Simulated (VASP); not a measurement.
A cell of TiN (rock salt) near equilibrium:

```xyz
2
Lattice="0.0000 2.1200 2.1200 2.1200 0.0000 2.1200 2.1200 2.1200 0.0000" Properties=species:S:1:pos:R:3 pbc="T T T"
Ti     0.0000     0.0000     0.0000
N      2.1200     2.1200     2.1200
```

The numbers are results of r2SCAN meta-GGA, VASP's PBE PAW potentials (set 64) (plane waves; VASP 6.6.1), not measurements.

```
run               ΔE (meV/atom)   σxx   σyy   σzz  largest shear component, with its sign (GPa)  largest force (eV/Å)
----------------  -------------  ----  ----  ----  --------------------------------------------  --------------------
as it is                    0.0  0.05  0.05  0.05                                          0.00                 0.000
after one change           15.4  0.15  0.15  2.58                                          0.00                 0.818
```
Stress is in GPa, positive when the cell is compressed.

Name the change that produced these shifts.
A) atom 2 (N) moved by -0.200 Å along y
B) isotropic strain of +1.0 %
C) atom 1 (Ti) moved by -0.075 Å along z
D) uniaxial strain of +4.0 % along z

C, atom 1 (Ti) moved by -0.075 Å along z

The compound is TiN in the rock salt structure. The cell was not relaxed at this level. The electron count is odd and the run is not spin-polarised, which forces a metal.
